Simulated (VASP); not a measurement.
# BaCaTe2 (P-4m2) in VASP: single point with LDA

Aim: the single point of BaCaTe2 with LDA.

Program: VASP 6.6.1. These are calculated values, not measurements. Logs are shortened: lines on timing, memory, paths and dates and some standing lists are left out, and cuts for length are marked.

## (1) The crystal as given

It takes space group P-4m2 (No. 115, tetragonal). Conventional cell: a = 5.430 Å, b = 5.430 Å, c = 7.679 Å, α = 90.00°, β = 90.00°, γ = 90.00°. Around Ca (site symmetry -4m2) lie 4 Te at 3.32 Å. Ba (site symmetry -4m2) is surrounded by 4 Te at 3.32 Å. Around Te (site symmetry 2mm) lie 2 Ca at 3.32 Å and 2 Ba at 3.32 Å.

The cell was built by a generator and needn't be a form met in nature.

## (2) Single point, LDA

INCAR

```
SYSTEM = BaCaTe2
PREC = Accurate
ENCUT = 520
EDIFF = 1E-6
ISMEAR = 0
SIGMA = 0.1
LREAL = .FALSE.
LASPH = .TRUE.
NELM = 100
ALGO = Normal
ISIF = 2
LWAVE = .FALSE.
LCHARG = .TRUE.
LELF = .TRUE.
LVHAR = .TRUE.
NBANDS = 24
```

KPOINTS

```
Automatic mesh
0
G
  4 4 4
  0 0 0
```

POSCAR

```
BaCaTe2
1.0
    5.4297000000      0.0000000000      0.0000000000
    0.0000000000      5.4297000000      0.0000000000
    0.0000000000      0.0000000000      7.6787600000
Ca Ba Te
1 1 2
Direct
    0.0000000000      0.0000000000      0.0000000000
    0.5000000000      0.5000000000      0.5000000000
    0.0000000000      0.5000000000      0.2500000000
    0.5000000000      0.0000000000      0.7500000000
```

Potentials or basis: VASP PAW LDA potentials, release 64 (Ca_sv, Ba_sv, Te).

Launch:

```sh
cat potpaw_LDA.64/Ca_sv/POTCAR potpaw_LDA.64/Ba_sv/POTCAR potpaw_LDA.64/Te/POTCAR > POTCAR
mpirun -np 1 vasp_std > vasp.out
```

OUTCAR:

```text
SYSTEM = BaCaTe2
   PREC = Accurate
   ENCUT = 520
   EDIFF = 1E-6
   ISMEAR = 0
   LREAL = .FALSE.
   LASPH = .TRUE.
   NELM = 100
   ISIF = 2

 ion  position               nearest neighbor table
   1  0.000  0.000  0.000-   3 3.32   4 3.32   3 3.32   4 3.32
   2  0.500  0.500  0.500-   3 3.32   4 3.32   4 3.32   3 3.32
   3  0.000  0.500  0.250-   1 3.32   2 3.32   1 3.32   2 3.32
   4  0.500  0.000  0.750-   1 3.32   2 3.32   2 3.32   1 3.32

  LATTYP: Found a simple tetragonal cell.
 ALAT       =     5.4297000000
 C/A-ratio  =     1.4142144133

  Lattice vectors:

 A1 = (   5.4297000000,   0.0000000000,   0.0000000000)
 A2 = (   0.0000000000,   5.4297000000,   0.0000000000)
 A3 = (   0.0000000000,   0.0000000000,   7.6787600000)

Analysis of symmetry for initial positions (statically):
=====================================================================
 Subroutine PRICEL returns:
 Original cell was already a primitive cell.

 Routine SETGRP: Setting up the symmetry group for a
 simple tetragonal supercell.

 Subroutine GETGRP returns: Found  8 space group operations
 (whereof  8 operations were pure point group operations)
 out of a pool of 16 trial point group operations.

The static configuration has the point symmetry D_2d.

Analysis of symmetry for dynamics (positions and initial velocities):
=====================================================================
 Subroutine PRICEL returns:
 Original cell was already a primitive cell.

 Routine SETGRP: Setting up the symmetry group for a
 simple tetragonal supercell.

 Subroutine GETGRP returns: Found  8 space group operations
 (whereof  8 operations were pure point group operations)
 out of a pool of 16 trial point group operations.

The dynamic configuration has the point symmetry D_2d.

 Subroutine INISYM returns: Found  8 space group operations
 (whereof  8 operations are pure point group operations),
 and found     1 'primitive' translations

----------------------------------------------------------------------------------------

                                     Primitive cell

  volume of cell :     226.3825

  direct lattice vectors                    reciprocal lattice vectors
     5.429700000  0.000000000  0.000000000     0.184172238  0.000000000  0.000000000
     0.000000000  5.429700000  0.000000000     0.000000000  0.184172238  0.000000000
     0.000000000  0.000000000  7.678760000     0.000000000  0.000000000  0.130229360

  length of vectors
     5.429700000  5.429700000  7.678760000     0.184172238  0.184172238  0.130229360
[... 79 lines left out ...]
   LREAL  =      F    real-space projection
   EDIFFG = 0.1E-04   stopping-criterion for IOM
   NSW    =      0    number of steps for IOM
   IBRION =     -1    ionic relax: 0-MD 1-quasi-New 2-CG
   NFREE  =      0    steps in history (QN), initial steepest desc. (CG)
   ISIF   =      2    stress and relaxation
   ISYM   =      2    0-nonsym 1-usesym 2-fastsym
   POTIM  = 0.5000    time-step for ionic-motion
   TEBEG  =    0.0;   TEEND  =   0.0 temperature during run
   PSTRESS=    0.0 pullay stress
   NELECT =      32.0000    total number of electrons
   NUPDOWN=      -1.0000    fix difference up-down
   EMIN   =  10.00;   EMAX   =-10.00  energy-range for DOS
   EFERMI =   0.00;   METHOD = LEGACY
   ISMEAR =     0;   SIGMA  =   0.10  broadening in eV -4-tet -1-fermi 0-gaus
   EFERMI_NEDOS =   21; number of points for ismear=-14 and -15
   IALGO  =     38    algorithm
   IMIX   =      4    mixing-type and parameters
     AMIX     =   0.40;   BMIX     =  1.00
     AMIX_MAG =   1.60;   BMIX_MAG =  1.00
  volume/ion in A,a.u.               =      56.60       381.93
  Fermi-wavevector in a.u.,A,eV,Ry     =   0.852794  1.611546  9.894930  0.727257
  Thomas-Fermi vector in A             =   1.969137
   LORBIT       =      0    0 simple, 1 ext, 2 COOP (PROOUT), +10 PAW based schemes
   GGA     = CA    functional components
   LHFCALC =     F    Hartree Fock is set to
   AEXX    =    0.0000 exact exchange contribution
   IVDW    =     0    specifies the selected vdW correction
   LEPSILON=     F    determine dielectric tensor
   LRPA    =     F    only Hartree local field effects (RPA)
 non-spin polarized calculation
 Gauss-broadening in eV      SIGMA  =   0.10
  energy-cutoff  :      520.00
  volume of cell :      226.38
 maximum number of plane-waves:      6118
   NGX = 21   NGY = 21   NGZ = 29

 number of electron      32.0000003 magnetization

 Free energy of the ion-electron system (eV)
  ---------------------------------------------------
  ext. energy  EPLUGINS =         0.00000000
  ---------------------------------------------------
  free energy    TOTEN  =       -16.99910934 eV

  energy without entropy =      -16.99910934  energy(sigma->0) =      -16.99910934

 E-fermi :   0.4489     XC(G=0):  -7.0289

 val. band max:       -0.1153123172   @ k =   0.5000   0.5000   0.0000
 cond. band min:       1.9232482145   @ k =   0.0000   0.0000   0.0000
 fundamental gap:      2.0385605317
 Fermi energy:         0.4489362498

 k-point     1 :       0.0000    0.0000    0.0000
  band No.  band energies     occupation
      1     -40.7027      2.00000
      2     -26.8527      2.00000
      3     -21.9638      2.00000
      4     -21.9526      2.00000
      5     -21.9526      2.00000
      6     -12.2090      2.00000
[... 475 lines left out ...]
     23       4.3655      0.00000
     24       4.5466      0.00000

------------------------ aborting loop because EDIFF is reached ----------------------------------------

  FORCE on cell =-STRESS in cart. coord.  units (eV):
  Direction    XX          YY          ZZ          XY          YZ          ZX
  --------------------------------------------------------------------------------------
  -------------------------------------------------------------------------------------
  Total       -3.5059809     -3.5059809     -3.5368950      0.0000000      0.0000000     -0.0000000
  in kB      -24.8128910    -24.8128910    -25.0316792      0.0000000      0.0000000     -0.0000000
  external PRESSURE =     -24.8858204 kB  Pullay stress =       0.0000000 kB

 VOLUME and BASIS-vectors are now :
 -----------------------------------------------------------------------------
  energy-cutoff  :      520.00
  volume of cell :      226.38
      direct lattice vectors                 reciprocal lattice vectors
     5.429700000  0.000000000  0.000000000     0.184172238  0.000000000  0.000000000
     0.000000000  5.429700000  0.000000000     0.000000000  0.184172238  0.000000000
     0.000000000  0.000000000  7.678760000     0.000000000  0.000000000  0.130229360

 POSITION                                       TOTAL-FORCE (eV/Angst)
 -----------------------------------------------------------------------------------
      0.00000      0.00000      0.00000         0.000000     -0.000000      0.000000
      2.71485      2.71485      3.83938         0.000000      0.000000      0.000000
      0.00000      2.71485      1.91969         0.000000     -0.000000     -0.794295
      2.71485      0.00000      5.75907         0.000000     -0.000000      0.794295
 -----------------------------------------------------------------------------------
    total drift:                                0.000000      0.000000     -0.000000

  FREE ENERGIE OF THE ION-ELECTRON SYSTEM (eV)
  ---------------------------------------------------
  free  energy   TOTEN  =       -16.9991093376 eV

  energy  without entropy=      -16.9991093376  energy(sigma->0) =      -16.99910934
```

Wall time 56 s (1 thread of Intel Xeon 6975P-C (Granite Rapids), shared host); peak memory 0.31 GiB.

Results:

- Free energy: -16.9991 eV
- Pressure: -2.5 GPa
- Largest force: 0.794 eV/Å
- Band gap on the k mesh: 2.04 eV, indirect (least direct gap 2.28 eV)

Forces on the atoms (eV/Å):
```
Ca   0.000  0.000  0.000
Ba   0.000  0.000  0.000
Te   0.000  0.000 -0.794
Te   0.000  0.000  0.794
```

Levels at points of the mesh, in eV from the valence-band top:
```tsv
k point	band 14	band 15	band 16	band 17	band 18	band 19
(0.00, 0.00, 0.00)	-0.46	-0.25	-0.25	2.04	2.61	3.49
(0.50, 0.00, 0.00)	-0.42	-0.40	-0.25	3.31	3.43	3.52
(0.50, 0.50, 0.00)	-0.27	-0.27	0.00	2.64	2.64	3.16
(0.00, 0.00, 0.50)	-0.52	-0.19	-0.19	2.97	3.02	3.62
(0.50, 0.00, 0.50)	-0.32	-0.31	-0.28	3.31	3.61	3.70
(0.50, 0.50, 0.50)	-0.45	-0.27	-0.27	2.70	2.70	3.45
```

Caveat: spin-orbit coupling is left out, which moves the levels of the heavy elements.
